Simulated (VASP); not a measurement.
# Fe (I4/mmm) in VASP: a series of runs

Runs on Fe. Level: PBE. Tasks: single point.

All numbers are computed with VASP 6.6.1; they aren't measurements. Logs are shortened: lines on timing, memory, paths and dates and some standing lists are left out, and cuts for length are marked.

### 1 Starting point

The structure is tetragonal, space group I4/mmm (No. 139). The conventional cell has a = 2.737 Å, b = 2.737 Å, c = 2.895 Å, α = 90.00°, β = 90.00°, γ = 90.00°. Around Fe (site symmetry 4/mmm) lie 12 Fe at 2.42 to 2.74 Å.

The cell was built by a generator and needn't be a form met in nature.

### 2 Single point, PBE, collinear spin, typed start

INCAR reads:

```
SYSTEM = Fe
PREC = Accurate
ENCUT = 520
EDIFF = 1E-7
ISMEAR = -1
SIGMA = 0.1
LREAL = .False.
LASPH = .True.
NELM = 150
ALGO = Normal
ISIF = 2
LWAVE = .False.
LCHARG = .True.
ISPIN = 2
MAGMOM = 2.4 2.4
LORBIT = 11
LMAXMIX = 4
GGA = PE
LELF = .True.
LVHAR = .True.
NBANDS = 19
```

KPOINTS reads:

```
regular mesh
0
Gamma
  12 12 11
  0 0 0
```

POSCAR reads:

```
Fe
1.0
    2.7370000000      0.0000000000      0.0000000000
    0.0000000000      2.7370000000      0.0000000000
    0.0000000000      0.0000000000      2.8951000000
Fe
2
Direct
    0.0000000000      0.0000000000      0.0000000000
    0.5000000000      0.5000000000      0.5000000000
```

Potentials or basis: VASP PAW PBE potentials, release 64 (Fe).

Command:

```console
$ cat potpaw_PBE.64/Fe/POTCAR > POTCAR
$ mpirun -np 1 vasp_std > vasp.out
```

OUTCAR:

```text
SYSTEM = Fe
   PREC = Accurate
   ENCUT = 520
   EDIFF = 1E-7
   ISMEAR = -1
   LREAL = .False.
   LASPH = .True.
   NELM = 150
   ISIF = 2
   ISPIN = 2
   LORBIT = 11
   GGA = PE

 ion  position               nearest neighbor table
   1  0.000  0.000  0.000-   2 2.42   2 2.42   2 2.42   2 2.42   2 2.42   2 2.42   2 2.42   2 2.42

   2  0.500  0.500  0.500-   1 2.42   1 2.42   1 2.42   1 2.42   1 2.42   1 2.42   1 2.42   1 2.42

  LATTYP: Found a simple tetragonal cell.
 ALAT       =     2.7370000000
 C/A-ratio  =     1.0577639752

  Lattice vectors:

 A1 = (   2.7370000000,   0.0000000000,   0.0000000000)
 A2 = (   0.0000000000,   2.7370000000,   0.0000000000)
 A3 = (   0.0000000000,   0.0000000000,   2.8951000000)

Analysis of symmetry for initial positions (statically):
=====================================================================
 Subroutine PRICEL returns following result:

  LATTYP: Found a body centered tetragonal cell.
 ALAT       =     2.7370000000
 C/A-ratio  =     1.0577639752

  Lattice vectors:

 A1 = (  -1.3685000000,  -1.3685000000,  -1.4475500000)
 A2 = (   1.3685000000,   1.3685000000,  -1.4475500000)
 A3 = (   1.3685000000,  -1.3685000000,   1.4475500000)

   2 primitive cells build up your supercell.

 Routine SETGRP: Setting up the symmetry group for a
 simple tetragonal supercell.

 Subroutine GETGRP returns: Found 16 space group operations
 (whereof 16 operations were pure point group operations)
 out of a pool of 16 trial point group operations.

The static configuration has the point symmetry D_4h.

Analysis of symmetry for dynamics (positions and initial velocities):
=====================================================================
 Subroutine PRICEL returns following result:

  LATTYP: Found a body centered tetragonal cell.
 ALAT       =     2.7370000000
 C/A-ratio  =     1.0577639752

  Lattice vectors:

 A1 = (  -1.3685000000,  -1.3685000000,  -1.4475500000)
 A2 = (   1.3685000000,   1.3685000000,  -1.4475500000)
 A3 = (   1.3685000000,  -1.3685000000,   1.4475500000)

   2 primitive cells build up your supercell.

 Routine SETGRP: Setting up the symmetry group for a
 simple tetragonal supercell.

 Subroutine GETGRP returns: Found 16 space group operations
 (whereof 16 operations were pure point group operations)
 out of a pool of 16 trial point group operations.

The dynamic configuration has the point symmetry D_4h.

Analysis of structural, dynamic, and magnetic symmetry:
=====================================================================
 Subroutine PRICEL returns following result:

  LATTYP: Found a body centered tetragonal cell.
 ALAT       =     2.7370000000
 C/A-ratio  =     1.0577639752

  Lattice vectors:

 A1 = (  -1.3685000000,  -1.3685000000,  -1.4475500000)
 A2 = (   1.3685000000,   1.3685000000,  -1.4475500000)
 A3 = (   1.3685000000,  -1.3685000000,   1.4475500000)

   2 primitive cells build up your supercell.

 Routine SETGRP: Setting up the symmetry group for a
 simple tetragonal supercell.

 Subroutine GETGRP returns: Found 16 space group operations
 (whereof 16 operations were pure point group operations)
 out of a pool of 16 trial point group operations.

The overall configuration has the point symmetry D_4h.

 Subroutine INISYM returns: Found 16 space group operations
 (whereof 16 operations are pure point group operations),
 and found     2 'primitive' translations

----------------------------------------------------------------------------------------

                                     Primitive cell

  volume of cell :      10.8438

  direct lattice vectors                    reciprocal lattice vectors
    -1.368500000 -1.368500000 -1.447550000     0.000000000 -0.365363537 -0.345411212
     1.368500000  1.368500000 -1.447550000     0.365363537  0.000000000 -0.345411212
     1.368500000 -1.368500000  1.447550000     0.365363537 -0.365363537  0.000000000

  length of vectors
     2.416813088  2.416813088  2.416813088     0.502791626  0.502791626  0.516702069

  position of ions in fractional coordinates (direct lattice)
     0.000000000  0.000000000  0.000000000

  ion indices of the primitive-cell ions
   primitive index   ion index
                 1           1

----------------------------------------------------------------------------------------

 KPOINTS: regular mesh

Automatic generation of k-mesh.
 Grid dimensions read from file:
 generate k-points for:   12   12   11

 Generating k-lattice:

  Cartesian coordinates                     Fractional coordinates (reciprocal lattice)
     0.030446961  0.000000000  0.000000000     0.083333333  0.000000000  0.000000000
     0.000000000  0.030446961  0.000000000     0.000000000  0.083333333  0.000000000
     0.000000000  0.000000000  0.031401019     0.000000000  0.000000000  0.090909091

  Length of vectors
     0.030446961  0.030446961  0.031401019

  Shift w.r.t. Gamma in fractional coordinates (k-lattice)
     0.000000000  0.000000000  0.000000000

 Subroutine IBZKPT returns following result:
 ===========================================

 Found    168 irreducible k-points:

 Following reciprocal coordinates:
            Coordinates               Weight
  0.000000  0.000000  0.000000      1.000000
  0.083333  0.000000  0.000000      4.000000
  0.166667  0.000000  0.000000      4.000000
  0.250000  0.000000  0.000000      4.000000
  0.333333  0.000000  0.000000      4.000000
  0.416667  0.000000  0.000000      4.000000
[... 16 lines left out ...]
  0.333333  0.333333  0.000000      4.000000
  0.416667  0.333333  0.000000      8.000000
 [... further k-points ...]
   k-points           NKPTS =    168   k-points in BZ     NKDIM =    168   number of bands    NBANDS=     19
   number of dos      NEDOS =    301   number of ions     NIONS =      2
   total plane-waves  NPLWV =   9600
   dimension x,y,z NGX =    20 NGY =   20 NGZ =   24
   dimension x,y,z NGXF=    40 NGYF=   40 NGZF=   48
   ions per type =               2
   NGX,Y,Z   is equivalent  to a cutoff of  12.15, 12.15, 13.78 a.u.
   NGXF,Y,Z  is equivalent  to a cutoff of  24.30, 24.30, 27.56 a.u.
 SYSTEM =  Fe
   PREC   = accura    normal or accurate (medium, high low for compatibility)
   ISTART =      0    job   : 0-new  1-cont  2-samecut
   ICHARG =      2    charge: 1-file 2-atom 10-const
   ISPIN  =      2    spin polarized calculation?
   LNONCOLLINEAR =      F non collinear calculations
   LSORBIT =      F    spin-orbit coupling
   LASPH  =      T    aspherical Exc in radial PAW
   ENCUT  =  520.0 eV  38.22 Ry    6.18 a.u.   5.09  5.09  5.38*2*pi/ulx,y,z
   NELM   =    150;   NELMIN=  2; NELMDL= -5     # of ELM steps
   EDIFF  = 0.1E-06   stopping-criterion for ELM
   LREAL  =      F    real-space projection
   EDIFFG = 0.1E-05   stopping-criterion for IOM
   NSW    =      0    number of steps for IOM
   IBRION =     -1    ionic relax: 0-MD 1-quasi-New 2-CG
   NFREE  =      0    steps in history (QN), initial steepest desc. (CG)
   ISIF   =      2    stress and relaxation
   ISYM   =      2    0-nonsym 1-usesym 2-fastsym
   POTIM  = 0.5000    time-step for ionic-motion
   TEBEG  =    0.0;   TEEND  =   0.0 temperature during run
   PSTRESS=    0.0 pullay stress
   NELECT =      16.0000    total number of electrons
   NUPDOWN=      -1.0000    fix difference up-down
   EMIN   =  10.00;   EMAX   =-10.00  energy-range for DOS
   EFERMI =   0.00;   METHOD = LEGACY
   ISMEAR =    -1;   SIGMA  =   0.10  broadening in eV -4-tet -1-fermi 0-gaus
   EFERMI_NEDOS =   21; number of points for ismear=-14 and -15
   IALGO  =     38    algorithm
   IMIX   =      4    mixing-type and parameters
     AMIX     =   0.40;   BMIX     =  1.00
     AMIX_MAG =   1.60;   BMIX_MAG =  1.00
  volume/ion in A,a.u.               =      10.84        73.18
  Fermi-wavevector in a.u.,A,eV,Ry     =   1.479257  2.795391 29.772305  2.188203
  Thomas-Fermi vector in A             =   2.593437
   LORBIT       =     11    0 simple, 1 ext, 2 COOP (PROOUT), +10 PAW based schemes
   GGA     = PE    functional components
   LHFCALC =     F    Hartree Fock is set to
   AEXX    =    0.0000 exact exchange contribution
   IVDW    =     0    specifies the selected vdW correction
   LEPSILON=     F    determine dielectric tensor
   LRPA    =     F    only Hartree local field effects (RPA)
 spin polarized calculation
  energy-cutoff  :      520.00
  volume of cell :       21.69
 maximum number of plane-waves:       598
   NGX = 11   NGY = 11   NGZ = 11

 number of electron      15.9999978 magnetization       4.2229064

 Free energy of the ion-electron system (eV)
  ---------------------------------------------------
  ext. energy  EPLUGINS =         0.00000000
  ---------------------------------------------------
  free energy    TOTEN  =       -16.46998288 eV

  energy without entropy =      -16.40909667  energy(sigma->0) =      -16.43953978

 E-fermi :   6.3536     XC(G=0): -13.3839

 val. band max:        6.3528993263   @ k =   0.0833   0.0000   0.1818
 cond. band min:       6.3536272278   @ k =   0.3333   0.0833   0.1818
 fundamental gap:      0.0007279015
 Fermi energy:         6.3535862420

 spin component 1

 k-point     1 :       0.0000    0.0000    0.0000
  band No.  band energies     occupation
      1      -2.3996      1.00000
      2       1.1192      1.00000
      3       1.2661      1.00000
      4       3.8519      1.00000
      5       3.8519      1.00000
      6       4.1515      1.00000
[... 11 lines left out ...]
     18      30.9796      0.00000
     19      32.1947      0.00000
[... 489 lines left out ...]
      3       2.7422      1.00000
      4       2.9706      1.00000
      5       4.0188      1.00000
      6       4.7045      1.00000
[... 11 lines left out ...]
     18      26.5859      0.00000
     19      30.5837      0.00000

 [... further k-points ...]

 spin component 2

 k-point     1 :       0.0000    0.0000    0.0000
  band No.  band energies     occupation
      1      -2.2135      1.00000
      2       2.8896      1.00000
      3       3.0340      1.00000
      4       5.6285      0.99929
      5       5.6285      0.99929
      6       6.0564      0.95128
[... 11 lines left out ...]
     18      30.7462      0.00000
     19      32.0083      0.00000
[... 489 lines left out ...]
      3       4.3290      1.00000
      4       4.5580      1.00000
      5       5.6326      0.99926
      6       5.9269      0.98617
[... 11 lines left out ...]
     18      27.1968      0.00000
     19      31.0543      0.00000

 [... further k-points ...]
[... 5 lines left out ...]
  --------------------------------------------------------------------------------------
  -------------------------------------------------------------------------------------
  Total        1.6967672      1.6967672      0.6729725      0.0000000     -0.0000000     -0.0000000
  in kB      125.3486579    125.3486579     49.7158347      0.0000000     -0.0000000     -0.0000000
  external PRESSURE =     100.1377168 kB  Pullay stress =       0.0000000 kB

 VOLUME and BASIS-vectors are now :
 -----------------------------------------------------------------------------
  energy-cutoff  :      520.00
  volume of cell :       21.69
      direct lattice vectors                 reciprocal lattice vectors
     2.737000000  0.000000000  0.000000000     0.365363537  0.000000000  0.000000000
     0.000000000  2.737000000  0.000000000     0.000000000  0.365363537  0.000000000
     0.000000000  0.000000000  2.895100000     0.000000000  0.000000000  0.345411212

 POSITION                                       TOTAL-FORCE (eV/Angst)
 -----------------------------------------------------------------------------------
      0.00000      0.00000      0.00000         0.000000      0.000000      0.000000
      1.36850      1.36850      1.44755        -0.000000     -0.000000     -0.000000
 -----------------------------------------------------------------------------------
    total drift:                               -0.000000      0.000000      0.000000

  FREE ENERGIE OF THE ION-ELECTRON SYSTEM (eV)
  ---------------------------------------------------
  free  energy   TOTEN  =       -16.4699828846 eV

  energy  without entropy=      -16.4090966693  energy(sigma->0) =      -16.43953978

 total charge

# of ion       s       p       d       tot
------------------------------------------
    1        0.509   0.585   6.276   7.370
    2        0.509   0.585   6.276   7.370
--------------------------------------------------
tot          1.018   1.169  12.553  14.740

 magnetization (x)

# of ion       s       p       d       tot
------------------------------------------
    1       -0.012  -0.053   2.164   2.099
    2       -0.012  -0.053   2.164   2.099
--------------------------------------------------
tot         -0.024  -0.106   4.328   4.198
```

It took 2.4 min on 1 thread of AMD EPYC 7R43 (Zen 3), shared host; peak memory 0.17 GiB.

Results:

* Free energy: -16.4700 eV
* Pressure: 10.0 GPa
* Band gap on the k mesh: none (metal or under the smearing width)
* Net moment: 4.22 μB per cell
* Site moments: Fe +2.10 μB
* Valence electrons inside the program's atomic spheres: Fe 7.37

Stress tensor (GPa, compression positive):
```
12.53  0.00  0.00
 0.00 12.53  0.00
 0.00  0.00  4.97
```

### 3 Single point, PBE, collinear spin, typed start

This run uses another cell than the first one, of 11.06 Å³/atom, 1.020 times its volume.

INCAR reads:

```
SYSTEM = Fe
PREC = Accurate
ENCUT = 520
EDIFF = 1E-7
ISMEAR = -1
SIGMA = 0.1
LREAL = .FALSE.
LASPH = .TRUE.
NELM = 150
ALGO = Normal
ISIF = 2
LWAVE = .FALSE.
LCHARG = .FALSE.
ISPIN = 2
MAGMOM = 2.4 2.4
LORBIT = 11
LMAXMIX = 4
GGA = PE
NBANDS = 19
```

KPOINTS reads:

```
regular mesh
0
G
  12 12 11
  0 0 0
```

Changes to POSCAR since step 2:

```diff
@@ -4,3 +4,3 @@
     0.0000000000      2.7370000000      0.0000000000
-    0.0000000000      0.0000000000      2.8951000000
+    0.0000000000      0.0000000000      2.9518880880
 Fe
```

Potentials or basis: VASP PAW PBE potentials, release 64 (Fe).

Command:

```console
$ cat potpaw_PBE.64/Fe/POTCAR > POTCAR
$ mpirun -np 1 vasp_std > vasp.out
```

It took 2.3 min on 1 thread of AMD EPYC 7R43 (Zen 3), shared host; peak memory 0.17 GiB.

Results (log left out):

* Free energy: -16.4761 eV
* Pressure: 5.9 GPa
* Band gap on the k mesh: none (metal or under the smearing width)
* Net moment: 4.30 μB per cell
* Site moments: Fe +2.14 μB
* Valence electrons inside the program's atomic spheres: Fe 7.33

Stress tensor (GPa, compression positive):
```
 8.95  0.00  0.00
 0.00  8.95  0.00
 0.00  0.00 -0.14
```

Levels at points of the mesh, in eV from the Fermi level:
Spin up:
```csv
k point,band 7,band 8,band 9,band 10,band 11,band 12,band 13,band 14
"(0.00, 0.00, 0.00)",-1.34,-0.97,0.03,0.20,0.20,8.20,11.11,11.11
"(0.50, 0.00, 0.00)",-1.86,-1.86,-1.16,-1.16,0.54,0.54,16.01,16.01
"(0.50, 0.50, 0.00)",-0.73,-0.73,0.48,0.48,0.92,0.92,8.13,8.13
```
Spin down:
```csv
k point,band 4,band 5,band 6,band 7,band 8,band 9
"(0.00, 0.00, 0.00)",-0.67,-0.67,-0.12,1.26,1.85,2.25
"(0.50, 0.00, 0.00)",-0.86,-0.47,-0.47,0.04,0.04,0.78
"(0.50, 0.50, 0.00)",-2.26,1.07,1.07,1.84,1.84,2.01
```
